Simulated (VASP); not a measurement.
A VASP calculation is set up with these files.

KPOINTS:
```
Automatic mesh
0
Gamma
3 3 3
0 0 0
```

### INCAR
```
SYSTEM = LaSb
PREC = Accurate
ENCUT = 400
EDIFF = 1E-6
NELM = 100
ALGO = Normal
LREAL = .FALSE.
LASPH = .TRUE.
ISMEAR = 1
SIGMA = 0.1
GGA = PE
LMAXMIX = 6
LWAVE = .FALSE.
LCHARG = .FALSE.
ISIF = 2
```

### POSCAR
```
LaSb
1
    0.0000000000     6.2004647430     6.2004647430
    6.2004647430     0.0000000000     6.2004647430
    6.2004647430     6.2004647430     0.0000000000
La Sb
1 1
Direct
  0.0000000000   0.0000000000   0.0000000000
  0.5000000000   0.5000000000   0.5000000000
```

POTCAR, in this order: La Sb (PBE.64 set). Program: vasp_std.

The resulting files:

standard output:
```
...
DAV:  61    -0.196432601563E+01   -0.36119E+00   -0.30698E-01   172   0.391E+00    0.323E+00
DAV:  62    -0.213359467756E+01   -0.16927E+00   -0.90590E-02   192   0.186E+00    0.363E+00
DAV:  63    -0.216375551858E+01   -0.30161E-01   -0.14095E-02   172   0.609E-01    0.369E+00
DAV:  64    -0.215249214160E+01    0.11263E-01   -0.36729E-03   168   0.269E-01    0.370E+00
DAV:  65    -0.209087626290E+01    0.61616E-01   -0.30479E-03   132   0.383E-01    0.357E+00
DAV:  66    -0.202740281728E+01    0.63473E-01   -0.10849E-02   192   0.519E-01    0.347E+00
DAV:  67    -0.203975701560E+01   -0.12354E-01   -0.22046E-03   156   0.227E-01    0.346E+00
DAV:  68    -0.203930310045E+01    0.45392E-03   -0.28132E-03   192   0.119E-01    0.344E+00
DAV:  69    -0.208472389899E+01   -0.45421E-01   -0.18503E-03   124   0.323E-01    0.350E+00
DAV:  70    -0.205742629697E+01    0.27298E-01   -0.66234E-04   152   0.265E-01    0.347E+00
DAV:  71    -0.191164477547E+01    0.14578E+00   -0.22507E-02   116   0.101E+00    0.324E+00
DAV:  72    -0.183741147374E+01    0.74233E-01   -0.31809E-02   192   0.843E-01    0.299E+00
DAV:  73    -0.178348735978E+01    0.53924E-01   -0.79116E-03   168   0.516E-01    0.286E+00
DAV:  74    -0.173563554018E+01    0.47852E-01   -0.10655E-02   192   0.524E-01    0.272E+00
DAV:  75    -0.172078872149E+01    0.14847E-01   -0.28793E-03   172   0.273E-01    0.266E+00
DAV:  76    -0.169938535951E+01    0.21403E-01   -0.73734E-03   192   0.254E-01    0.257E+00
DAV:  77    -0.169165291954E+01    0.77324E-02   -0.20059E-03   152   0.223E-01    0.253E+00
DAV:  78    -0.159578881187E+01    0.95864E-01   -0.63073E-02   192   0.116E+00    0.216E+00
DAV:  79    -0.160828746925E+01   -0.12499E-01   -0.65131E-03   140   0.496E-01    0.215E+00
DAV:  80    -0.159066810459E+01    0.17619E-01   -0.22630E-03   192   0.366E-01    0.208E+00
DAV:  81    -0.164591085384E+01   -0.55243E-01   -0.25463E-02   192   0.918E-01    0.226E+00
DAV:  82    -0.162740493030E+01    0.18506E-01   -0.26325E-03   144   0.396E-01    0.224E+00
DAV:  83    -0.160734152191E+01    0.20063E-01   -0.84156E-03   184   0.316E-01    0.214E+00
DAV:  84    -0.162942629061E+01   -0.22085E-01   -0.40084E-03   192   0.374E-01    0.220E+00
DAV:  85    -0.164424627490E+01   -0.14820E-01   -0.38003E-03   192   0.255E-01    0.228E+00
DAV:  86    -0.166802252549E+01   -0.23776E-01   -0.14113E+00   192   0.244E+00    0.115E+01
DAV:  87    -0.934243815770E+01   -0.76744E+01   -0.18307E+02   184   0.111E+02    0.125E+01
DAV:  88    -0.125328139683E+01    0.80892E+01   -0.31221E+01   132   0.374E+01    0.288E+00
DAV:  89    -0.193089845366E+01   -0.67762E+00   -0.36568E+00   144   0.166E+01    0.336E+00
DAV:  90    -0.220923173224E+01   -0.27833E+00   -0.46263E+00   160   0.756E+00    0.149E+01
DAV:  91    -0.648487503141E+01   -0.42756E+01   -0.16122E+02   172   0.776E+01    0.886E+00
DAV:  92    -0.232411931238E+01    0.41608E+01   -0.73064E+00   108   0.175E+01    0.473E+00
DAV:  93    -0.171487190850E+01    0.60925E+00   -0.19108E+00   184   0.925E+00    0.307E+00
DAV:  94    -0.154773256879E+01    0.16714E+00   -0.33948E-01   192   0.270E+00    0.208E+00
DAV:  95    -0.152419623561E+01    0.23536E-01   -0.31968E-01   192   0.208E+00    0.158E+00
DAV:  96    -0.194344226809E+01   -0.41925E+00   -0.45445E+00   184   0.120E+01    0.306E+00
DAV:  97    -0.181547808267E+01    0.12796E+00   -0.11973E-01   140   0.232E+00    0.287E+00
DAV:  98    -0.173181707503E+01    0.83661E-01   -0.23799E-02   176   0.125E+00    0.274E+00
DAV:  99    -0.169689536034E+01    0.34922E-01   -0.63864E-03   188   0.455E-01    0.263E+00
DAV: 100    -0.162681483566E+01    0.70081E-01   -0.32522E-02   184   0.746E-01

 -----------------------------------------------------------------------------
|                                                                             |
|           W    W    AA    RRRRR   N    N  II  N    N   GGGG   !!!           |
|           W    W   A  A   R    R  NN   N  II  NN   N  G    G  !!!           |
|           W    W  A    A  R    R  N N  N  II  N N  N  G       !!!           |
|           W WW W  AAAAAA  RRRRR   N  N N  II  N  N N  G  GGG   !            |
|           WW  WW  A    A  R   R   N   NN  II  N   NN  G    G                |
|           W    W  A    A  R    R  N    N  II  N    N   GGGG   !!!           |
|                                                                             |
|     The electronic self-consistency was not achieved in the given           |
|     number of steps (NELM). The forces and other quantities evaluated       |
|     might not be reliable so examine the results carefully. If you find     |
|     spurious results, we suggest increasing NELM, if you were close to      |
|     convergence or switching to a different ALGO or adjusting the           |
|     density mixing parameters otherwise.                                    |
|                                                                             |
 -----------------------------------------------------------------------------

   1 F= -.16268148E+01 E0= -.16294280E+01  d E =0.783938E-02
```

### OUTCAR
```
------------------------ aborting loop EDIFF was not reached (unconverged)  ----------------------------
  FORCE on cell =-STRESS in cart. coord.  units (eV):
  Direction    XX          YY          ZZ          XY          YZ          ZX
  --------------------------------------------------------------------------------------
  Total      -12.8771031    -12.8771031    -12.8771031     -0.0000000     -0.0000000     -0.0000000
  in kB      -43.2738994    -43.2738994    -43.2738994     -0.0000000     -0.0000000     -0.0000000
  external PRESSURE =     -43.2738994 kB  Pullay stress =       0.0000000 kB
  volume of cell :      476.76
      direct lattice vectors                 reciprocal lattice vectors
     0.000000000  6.200464743  6.200464743    -0.080639117  0.080639117  0.080639117
     6.200464743  0.000000000  6.200464743     0.080639117 -0.080639117  0.080639117
     6.200464743  6.200464743  0.000000000     0.080639117  0.080639117 -0.080639117
 POSITION                                       TOTAL-FORCE (eV/Angst)
 -----------------------------------------------------------------------------------
      0.00000      0.00000      0.00000         0.000000      0.000000      0.000000
      6.20046      6.20046      6.20046         0.000000     -0.000000     -0.000000
 -----------------------------------------------------------------------------------
    total drift:                               -0.000000      0.000000      0.000000
  FREE ENERGIE OF THE ION-ELECTRON SYSTEM (eV)
  ---------------------------------------------------
  free  energy   TOTEN  =        -1.6268148357 eV

  energy  without entropy=       -1.6346542204  energy(sigma->0) =       -1.62942796
```
(Selected blocks of OUTCAR.)

Question: From input and log, find the fault in this run and mend it.

Answer: The cause: the lattice was typed in bohr, and VASP reads ångström. Convergence was not reached. Against the sound run, the energy per atom (σ→0) increases by 4.974 eV/atom; the pressure falls by 3.94 GPa; the volume rises by 570 %. To mend it, correct POSCAR, correct KPOINTS.
### POSCAR
```
LaSb
1
    0.0000000000     3.2811900000     3.2811900000
    3.2811900000     0.0000000000     3.2811900000
    3.2811900000     3.2811900000     0.0000000000
La Sb
1 1
Direct
  0.0000000000   0.0000000000   0.0000000000
  0.5000000000   0.5000000000   0.5000000000
```
### KPOINTS
```
Automatic mesh
0
Gamma
7 7 7
0 0 0
```
The mended run (PBE GGA, plane waves, VASP's PBE PAW potentials (set 64)) converges, and its OSZICAR ends with
```
   1 F= -.11577028E+02 E0= -.11576799E+02  d E =-.685601E-03
```

The structure comes from a computed database's LaSb entry (Fm-3m); how it stands against other phases isn't given here. The cell was not relaxed at this level.
